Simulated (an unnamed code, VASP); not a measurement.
**Cross-check of GaN ((8,0) GaN nanotube) between VASP and the unnamed code**

One calculation is typed for both programs; each brings its own data sets. How far apart do they land? Of the first pair: The structure shown is the start of the unnamed-code relaxation below; VASP solves that cell, so the two are compared at the walk's first step.

Calculated with the unnamed code; plane waves, with VASP 6.6.1 beside it; PBE.

## Step 1: Set-up

The cell holds 32 atoms: 16 Ga and 16 N. Cell: a = 14.960 Å, b = 14.960 Å, c = 5.638 Å, α = 90.0°, β = 90.0°, γ = 90.0°. Vacuum lies along a and b. The structure's axis is c.

Coordinates:

```
Ga N
1.0
    14.96000    0.00000    0.00000
     0.00000   14.96000    0.00000
     0.00000    0.00000    5.63841
Ga N
16 16
Cartesian
  3.3925 7.4798 5.6332
  4.5894 10.3703 5.6332
  4.5894 4.5894 5.6332
  7.4798 11.5671 5.6332
  7.4798 3.3925 5.6332
  10.3703 10.3703 5.6332
  10.3703 4.5894 5.6332
  11.5671 7.4798 5.6332
  3.7034 9.0442 2.8140
  3.7034 5.9155 2.8140
  5.9155 11.2562 2.8140
  5.9155 3.7034 2.8140
  9.0442 11.2562 2.8140
  9.0442 3.7034 2.8140
  11.2562 9.0442 2.8140
  11.2562 5.9155 2.8140
  3.2553 7.4798 1.8847
  4.4920 10.4677 1.8847
  4.4920 4.4920 1.8847
  7.4798 11.7044 1.8847
  7.4798 3.2553 1.8847
  10.4677 10.4677 1.8847
  10.4677 4.4920 1.8847
  11.7044 7.4798 1.8847
  3.5764 9.0967 4.7039
  3.5764 5.8629 4.7039
  5.8629 11.3833 4.7039
  5.8629 3.5764 4.7039
  9.0967 11.3833 4.7039
  9.0967 3.5764 4.7039
  11.3833 9.0967 4.7039
  11.3833 5.8629 4.7039
```

## Step 2: unnamed code: relaxation, PBE

The unnamed code runs on its default PAW (the set named soft_2) files.

The two programs are compared at the cell with which this relaxation starts, whose forces are those of its first step.

Input file input.yaml:

```yaml
crystal:
  lattice:
    - [14.96, 0.0, 0.0]
    - [0.0, 14.96, 0.0]
    - [0.0, 0.0, 5.638411817]
  atoms:
    - { symbol: Ga, position: [0.2267742, 0.499988892, 0.999068478] }
    - { symbol: Ga, position: [0.306775657, 0.693202127, 0.999075493] }
    - { symbol: Ga, position: [0.306775657, 0.306775657, 0.999075493] }
    - { symbol: Ga, position: [0.499988892, 0.773203585, 0.999068478] }
    - { symbol: Ga, position: [0.499988892, 0.2267742, 0.999068478] }
    - { symbol: Ga, position: [0.693202127, 0.693202127, 0.999075493] }
    - { symbol: Ga, position: [0.693202127, 0.306775657, 0.999075493] }
    - { symbol: Ga, position: [0.773203585, 0.499988892, 0.999068478] }
    - { symbol: "N", position: [0.217597323, 0.499988892, 0.334255385] }
    - { symbol: "N", position: [0.300265508, 0.699712277, 0.334266558] }
    - { symbol: "N", position: [0.300265508, 0.300265508, 0.334266558] }
    - { symbol: "N", position: [0.499988892, 0.782380462, 0.334255385] }
    - { symbol: "N", position: [0.499988892, 0.217597323, 0.334255385] }
    - { symbol: "N", position: [0.699712277, 0.699712277, 0.334266558] }
    - { symbol: "N", position: [0.699712277, 0.300265508, 0.334266558] }
    - { symbol: "N", position: [0.782380462, 0.499988892, 0.334255385] }
    - { symbol: Ga, position: [0.247554825, 0.604556441, 0.499071491] }
    - { symbol: Ga, position: [0.247554825, 0.395421343, 0.499071491] }
    - { symbol: Ga, position: [0.395421343, 0.752422959, 0.499071491] }
    - { symbol: Ga, position: [0.395421343, 0.247554825, 0.499071491] }
    - { symbol: Ga, position: [0.604556441, 0.752422959, 0.499071491] }
    - { symbol: Ga, position: [0.604556441, 0.247554825, 0.499071491] }
    - { symbol: Ga, position: [0.752422959, 0.604556441, 0.499071491] }
    - { symbol: Ga, position: [0.752422959, 0.395421343, 0.499071491] }
    - { symbol: "N", position: [0.239061663, 0.608069792, 0.834262218] }
    - { symbol: "N", position: [0.239061663, 0.391907992, 0.834262218] }
    - { symbol: "N", position: [0.391907992, 0.760916121, 0.834262218] }
    - { symbol: "N", position: [0.391907992, 0.239061663, 0.834262218] }
    - { symbol: "N", position: [0.608069792, 0.760916121, 0.834262218] }
    - { symbol: "N", position: [0.608069792, 0.239061663, 0.834262218] }
    - { symbol: "N", position: [0.760916121, 0.608069792, 0.834262218] }
    - { symbol: "N", position: [0.760916121, 0.391907992, 0.834262218] }
kpoints:
  mp_grid: { grid: [1, 1, 11] }
  band_path: { path: ["Γ", Z], npoints: 90 }
scf:
  occupations: { method: fermi_dirac, width: 0.05 }
hamiltonian:
  xc: pbe
relax:
  max_steps: 40
  f_tol: 0.02
output:
  stress: true
```

Started as:

```sh
> dft run input.yaml --threads 4 --pin off --max-ram 16384MiB --backend cpu --events-out ev --progress --plain --runs-dir out
```

Numbers of over 12 decimals in the logs are rounded to 6 here.

What it wrote:

```text
Warning: output.stress: scf.convergence.dr2_threshold = 1e-7 eV (the SCF's general default) is looser than the 3.2e-9 eV advised for a printed stress (1e-10 eV for each atom of the cell: 32). What an SCF threshold leaves in a stress goes as its square root, and in the free energy as the threshold itself, and one threshold admits the most on a small cell: [figures from the program's tests cut] Every solve of this run  [...]
Engine: dft, aarch64-unknown-linux-gnu
Pseudopotentials: kind: paw
Pseudopotential: Ga, paw, valence charge 13, recommended cutoff 420 eV (normal), Ga.paw
Pseudopotential: N, paw, valence charge 5, recommended cutoff 420 eV (normal), N.paw
Functional definition: PBE
  parameter kappa = 0.804
  parameter beta = 0.066725
  exchange = pbe_x(kappa = kappa, mu = beta*pi^2/3)
  correlation = pbe_c(beta = beta)
Crystal: 32 atoms, lattice volume = 1261.886 Å³
Basis set: ecut = 420 eV, 24703 PW (Γ), exchange–correlation on 200×200×80 points (8 copies of the dense FFT grid, shifted against one another)
Bands: 176, of which v1, the nominal top of the filled ones, is band 144 counted from 1 (143 counted from 0)
Symmetry: 8 space group operations
Space group: P4mm (ITA 99), of the structure as read, at distance tolerance 1.1e-4 Å
k-points: 6 of 11 (time reversal used)
Non-local potential: Ga, projectors of the file, l = 0: 2, l = 1: 2, l = 2: 3, l = 3: 1
Non-local potential: N, projectors of the file, l = 0: 2, l = 1: 2, l = 2: 1
PAW form: soft (Blöchl's): semilocal exchange-correlation on the pseudo side does not see the compensation charge
PAW one-centre angular grid: Ga, 590 points (default); XC on 64 Gauss nodes
PAW one-centre angular grid: N, 110 points (default); XC on 64 Gauss nodes
Initial density: superposition of atomic densities (neutral atoms: chi_scale 0, normalization atom), corrected by the library's trained network
Initial wavefunctions: pseudopotential atomic-orbital guess
Functional: x = pbe(κ = 0.804, μ = 0.219515), c = pbe(β = 0.066725)
SCF iter   1: F=—  HF=-66673.065184 eV  |F-HF|=—  |Δ(HF+E_count)|=         —  Δρ=1.94e-3  dr2=4.97e-2  ethr=1.77e-3  ⟨swp⟩=6.0  Hψ=4325  notcnv=0  defer=24
preconditioner: auto → Resta (q_TF=auto, 2.133 Å⁻¹)  ε∞=2.5  [insulator: Δε(μ)=1.705 eV  Ē_g=14.648 eV  σ=0.050 eV  W_gap=1.00  n_scr=202 (ndim 8)  ℏωp=17.7 eV  f_vac=0.587  D(μ)=0.00/eV (n_scr^D=0)  ε∞_Penn≈2.5  vacuum switching on, ρ_ref=1.6e-2 e/Å³]
SCF iter   2: F=—  HF=-66673.092224 eV  |F-HF|=—  |Δ(HF+E_count)|=   2.70e-2  Δρ=8.12e-4  dr2=6.22e-3  ethr=1.73e-5  ⟨swp⟩=2.3  Hψ=1556  notcnv=0  defer=146
SCF iter   3: F=—  HF=-66673.100253 eV  |F-HF|=—  |Δ(HF+E_count)|=   8.03e-3  Δρ=3.78e-4  dr2=1.77e-3  ethr=2.16e-6  ⟨swp⟩=2.0  Hψ=1236  notcnv=0  defer=146
SCF iter   4: F=—  HF=-66673.104951 eV  |F-HF|=—  |Δ(HF+E_count)|=   4.70e-3  Δρ=9.12e-5  dr2=1.34e-4  ethr=6.16e-7  ⟨swp⟩=3.0  Hψ=1958  notcnv=0  defer=146
SCF iter   5: F=—  HF=-66673.105019 eV  |F-HF|=—  |Δ(HF+E_count)|=   6.77e-5  Δρ=3.00e-5  dr2=1.48e-5  ethr=4.65e-8  ⟨swp⟩=2.0  Hψ=1874  notcnv=0  defer=146
SCF iter   6: F=-66673.105026 eV  HF=-66673.105026 eV  |F-HF|=1.19e-7  |Δ(HF+E_count)|=   6.68e-6  Δρ=1.02e-5  dr2=1.42e-6  ethr=3.47e-9  ⟨swp⟩=4.0  Hψ=3581  notcnv=0
SCF 1 converged in 6 iterations: F = -66673.105026 eV  dr2 = 1.42e-6
  greatest PAW one-centre occupation: 0.996 electrons in one spin orbital (limit 2), on the Ga atom at site 2 (counted from 0), in its partial waves of l = 2
relax step   1: F+E_penalty+E_count = -66673.10502578 eV  Δ(F+E_penalty+E_count) = +0.000e0 eV  max|allowed force component| = 2.683e-1 eV/Å  Δτ_max = 0.0000 Å  (6 SCF iters, dr2 threshold 1.00e-5 eV, accepted)
Initial density: handed on by an earlier stage of this run
Initial wavefunctions: those handed on with the density
iter 1 solved again at ethr=1.79e-5 eV; its pass at ethr=3.10e-3 eV (dr2=5.16e-2 eV) is discarded
SCF iter   1: F=—  HF=-66673.171632 eV  |F-HF|=—  |Δ(HF+E_count)|=         —  Δρ=2.50e-3  dr2=5.72e-2  ethr=1.79e-5  ⟨swp⟩=2.0  Hψ=2767  notcnv=0  defer=146
[...]
k-point 1: bands = [... 140 lower, -1.3044, -1.3024, -1.1381, -1.1381, 0.8508, 1.6229, 1.6229, 2.5435, ... 28 higher]
  k-point 2: bands = [... 140 lower, -1.3956, -1.3893, -1.1974, -1.1974, 1.2211, 1.8765, 1.8765, 2.6378, ... 28 higher]
  k-point 5: bands = [... 140 lower, -1.5468, -1.5468, -1.3596, -1.3547, 2.4916, 2.8464, 3.0866, 3.0866, ... 28 higher]
--- Relaxed structure (4 steps of the walk, 4 accepted, 0 SCFs on fresh bases) ---
  F+E_penalty+E_count = -66673.18094575 eV   max|allowed force component| = 1.141e-2 eV/Å
  atoms:
    - { symbol: Ga, position: [0.228917, 0.499989, 1.000984] }
    - { symbol: Ga, position: [0.308287, 0.691691, 1.000994] }
    - { symbol: Ga, position: [0.308287, 0.308287, 1.000994] }
    - { symbol: Ga, position: [0.499989, 0.771061, 1.000984] }
    - { symbol: Ga, position: [0.499989, 0.228917, 1.000984] }
    - { symbol: Ga, position: [0.691691, 0.691691, 1.000994] }
    - { symbol: Ga, position: [0.691691, 0.308287, 1.000994] }
    - { symbol: Ga, position: [0.771061, 0.499989, 1.000984] }
    - { symbol: N, position: [0.220224, 0.499989, 0.332338] }
    - { symbol: N, position: [0.302117, 0.697860, 0.332350] }
    - { symbol: N, position: [0.302117, 0.302117, 0.332350] }
    - { symbol: N, position: [0.499989, 0.779754, 0.332338] }
    - { symbol: N, position: [0.499989, 0.220224, 0.332338] }
    - { symbol: N, position: [0.697860, 0.697860, 0.332350] }
    - { symbol: N, position: [0.697860, 0.302117, 0.332350] }
    - { symbol: N, position: [0.779754, 0.499989, 0.332338] }
    - { symbol: Ga, position: [0.249533, 0.603738, 0.500989] }
    - { symbol: Ga, position: [0.249533, 0.396240, 0.500989] }
    - { symbol: Ga, position: [0.396240, 0.750445, 0.500989] }
    - { symbol: Ga, position: [0.396240, 0.249533, 0.500989] }
    - { symbol: Ga, position: [0.603738, 0.750445, 0.500989] }
    - { symbol: Ga, position: [0.603738, 0.249533, 0.500989] }
    - { symbol: Ga, position: [0.750445, 0.603738, 0.500989] }
    - { symbol: Ga, position: [0.750445, 0.396240, 0.500989] }
    - { symbol: N, position: [0.241485, 0.607067, 0.832345] }
    - { symbol: N, position: [0.241485, 0.392911, 0.832345] }
    - { symbol: N, position: [0.392911, 0.758493, 0.832345] }
    - { symbol: N, position: [0.392911, 0.241485, 0.832345] }
    - { symbol: N, position: [0.607067, 0.758493, 0.832345] }
    - { symbol: N, position: [0.607067, 0.241485, 0.832345] }
    - { symbol: N, position: [0.758493, 0.607067, 0.832345] }
    - { symbol: N, position: [0.758493, 0.392911, 0.832345] }
```

Run time: 10 min. Hardware: 4 threads of Arm Neoverse V1, shared host; peak memory 12 GiB.

## Step 3: VASP: single point, PBE, start cell, pair 1

The same cell, functional, mesh and smearing now go to VASP, with its own data sets.

Lines of VASP's logs that name or quote its potential files are left out.

Input file INCAR:

```
SYSTEM = GaN
PREC = Accurate
ENCUT = 520
EDIFF = 1E-06
NELM = 120
ISMEAR = -1
SIGMA = 0.05
LREAL = Auto
ALGO = Normal
GGA = PE
NBANDS = 168
LORBIT = 11
LWAVE = .FALSE.
LCHARG = .FALSE.
ISIF = 2
LASPH = .TRUE.
GGA_COMPAT = .FALSE.
EFERMI = MIDGAP
KPAR = 4
```

Input file POSCAR:

```
GaN
1.0
   14.9600000000      0.0000000000      0.0000000000
    0.0000000000     14.9600000000      0.0000000000
    0.0000000000      0.0000000000      5.6384118170
Ga N
16 16
Direct
    0.2267741979      0.4999889037      0.9990685645
    0.3067756684      0.6932021390      0.9990754813
    0.3067756684      0.3067756684      0.9990754813
    0.4999889037      0.7732036096      0.9990685645
    0.4999889037      0.2267741979      0.9990685645
    0.6932021390      0.6932021390      0.9990754813
    0.6932021390      0.3067756684      0.9990754813
    0.7732036096      0.4999889037      0.9990685645
    0.2475548462      0.6045564505      0.4990715633
    0.2475548462      0.3954213569      0.4990715633
    0.3954213569      0.7524229612      0.4990715633
    0.3954213569      0.2475548462      0.4990715633
    0.6045564505      0.7524229612      0.4990715633
    0.6045564505      0.2475548462      0.4990715633
    0.7524229612      0.6045564505      0.4990715633
    0.7524229612      0.3954213569      0.4990715633
    0.2175973262      0.4999889037      0.3342554714
    0.3002655080      0.6997122994      0.3342666448
    0.3002655080      0.3002655080      0.3342666448
    0.4999889037      0.7823804813      0.3342554714
    0.4999889037      0.2175973262      0.3342554714
    0.6997122994      0.6997122994      0.3342666448
    0.6997122994      0.3002655080      0.3342666448
    0.7823804813      0.4999889037      0.3342554714
    0.2390616644      0.6080697861      0.8342622271
    0.2390616644      0.3919080214      0.8342622271
    0.3919080214      0.7609161430      0.8342622271
    0.3919080214      0.2390616644      0.8342622271
    0.6080697861      0.7609161430      0.8342622271
    0.6080697861      0.2390616644      0.8342622271
    0.7609161430      0.6080697861      0.8342622271
    0.7609161430      0.3919080214      0.8342622271
```

Input file KPOINTS:

```
Automatic mesh
0
Gamma
1 1 11
0 0 0
```

Potentials, in the order of the species: Ga_d and N (PBE family, release 64).

Started as:

```sh
> mpirun -np 4 vasp_std
```

What it wrote:

```text
[banner, memory and clock lines left out]
running    4 mpi-ranks, on    1 nodes
[...]
LDA part: xc-table for (Slater+PW92), standard interpolation
 POSCAR, INCAR and KPOINTS ok, starting setup
[...]
entering main loop
       N       E                     dE             d eps       ncg     rms          rms(c)
DAV:   1     0.360489635334E+04    0.36049E+04   -0.12343E+05  2112   0.201E+03
DAV:   2     0.664442419248E+03   -0.29405E+04   -0.28603E+04  2336   0.547E+02
DAV:   3    -0.948268100384E+02   -0.75927E+03   -0.72728E+03  2656   0.231E+02
DAV:   4    -0.216044315864E+03   -0.12122E+03   -0.11925E+03  2640   0.822E+01
[...]
DAV:  22    -0.181065222305E+03   -0.43510E-05   -0.53717E-06  2008   0.103E-02    0.228E-03
DAV:  23    -0.181065223306E+03   -0.10011E-05   -0.53658E-07  1424   0.764E-03    0.832E-04
DAV:  24    -0.181065223561E+03   -0.25520E-06   -0.39506E-07  1376   0.488E-03
   1 F= -.18106522E+03 E0= -.18106522E+03  d E =-.236531E-07
```

Hardware: 4 MPI ranks of Intel Xeon Platinum 8488C (Sapphire Rapids), shared host.

From OUTCAR (step 3):

```text
  Total       -3.5322016     -3.5322016    -25.7791798      0.0000000     -0.0000000      0.0000000
  in kB       -4.4847278     -4.4847278    -32.7310320      0.0000000     -0.0000000      0.0000000
  external PRESSURE =     -13.9001625 kB  Pullay stress =       0.0000000 kB

 POSITION                                       TOTAL-FORCE (eV/Angst)
 -----------------------------------------------------------------------------------
      3.39254      7.47983      5.63316         0.015006     -0.000000      0.260480
      4.58936     10.37030      5.63320         0.011814     -0.011814      0.260849
      4.58936      4.58936      5.63320         0.011814      0.011814      0.260849
      7.47983     11.56713      5.63316         0.000000     -0.015006      0.260480
      7.47983      3.39254      5.63316        -0.000000      0.015006      0.260480
     10.37030     10.37030      5.63320        -0.011814     -0.011814      0.260849
     10.37030      4.58936      5.63320        -0.011814      0.011814      0.260849
     11.56713      7.47983      5.63316        -0.015006     -0.000000      0.260480
      3.70342      9.04416      2.81397         0.014894     -0.008168      0.265198
      3.70342      5.91550      2.81397         0.014894      0.008168      0.265198
      5.91550     11.25625      2.81397         0.008168     -0.014894      0.265198
      5.91550      3.70342      2.81397         0.008168      0.014894      0.265198
      9.04416     11.25625      2.81397        -0.008168     -0.014894      0.265198
      9.04416      3.70342      2.81397        -0.008168      0.014894      0.265198
[...]
-----------------------------------------------------------------------------------
    total drift:                               -0.000019     -0.000019     -0.043682

  FREE ENERGIE OF THE ION-ELECTRON SYSTEM (eV)
  ---------------------------------------------------
  free  energy   TOTEN  =      -181.0652235613 eV

  energy  without entropy=     -181.0652235376  energy(sigma->0) =     -181.06522355

[... 3 further parts left out ...]
[key lines of the parts left out:]
E-fermi :  -1.4762
```

## Step 4: Differences

Known differences besides the potentials themselves: the cutoff is 420 eV in the unnamed code and 520 eV in VASP (PREC = Accurate, projectors in real space). Total energies have different zeros and are not compared.

Forces on 10 of the 32 atoms, those with the largest forces and the largest differences (eV/Å; atoms numbered as in POSCAR):

```
atom         unnamed x, y, z            VASP x, y, z
 N17    0.075, 0.000, -0.268    0.082, 0.000, -0.263
 N19    0.053, 0.053, -0.268    0.058, 0.058, -0.262
 N20   0.000, -0.075, -0.268   0.000, -0.082, -0.263
 N21    0.000, 0.075, -0.268    0.000, 0.082, -0.263
 N22  -0.053, -0.053, -0.268  -0.058, -0.058, -0.262
 N23   -0.053, 0.053, -0.268   -0.058, 0.058, -0.262
 N24   -0.075, 0.000, -0.268   -0.082, 0.000, -0.263
 N25   0.069, -0.029, -0.268   0.076, -0.031, -0.263
 N26    0.069, 0.029, -0.268    0.076, 0.031, -0.263
 N27   0.029, -0.069, -0.268   0.031, -0.076, -0.263
```

The forces differ by 4.6 meV/Å r.m.s., which is 3.0 % of the r.m.s. force of 0.156 eV/Å (both taken over all components).

## Step 5: unnamed code: relaxation, PBE

This run makes the geometry at which the two programs are then compared.

The structure compared here is the end of the unnamed-code relaxation.

This is the run of step 2 again, met here at its other cell.

(Continued in part 2 of 2.)

[Lines on the potential files, build, host, timing and source positions are cut from VASP's logs without a mark.]

[Logs are printed without paths, hosts, clocks, repeated set-up lines and the standing remarks that a program may print on its own settings, such as how far it seeks lower states.]

[Hosts, paths, dates, database ids (printed as entryN), source tags and the programs' standing remarks are cut or masked in the printed files.]

[VASP runs that did not converge can be left out without a line of their own.]
